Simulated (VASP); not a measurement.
**Pd (relaxed from the diamond structure, space group Fd-3m): computed properties**

The numbers are results of r2SCAN meta-GGA, VASP's PBE PAW potentials (set 64) (plane waves; VASP), not measurements.

For Pd, the space group is Fd-3m (227) and the cell is a = 5.728 Å, b = 5.728 Å, c = 5.728 Å, α = 90.00°, β = 90.00°, γ = 90.00°. The volume per atom is 23.49 Å³/atom, the band gap (over mesh and band path) comes out as none (metal, semimetal or under 0.01 eV) and the band gap with spin-orbit coupling is none (metallic). The density is 7.52 g/cm³.

```
Pd
1.0
    0.00000     2.86393     2.86393
    2.86393     0.00000     2.86393
    2.86393     2.86393     0.00000
Pd
2
Cartesian
  4.29589   4.29589   4.29589
  2.86393   2.86393   2.86393
```

The structure was generated: Pd was put into the diamond type (Fd-3m), which need not be its known phase. It was relaxed first, which changed the volume by +24 %. Symmetry was kept, so distortions that lower it aren't found.
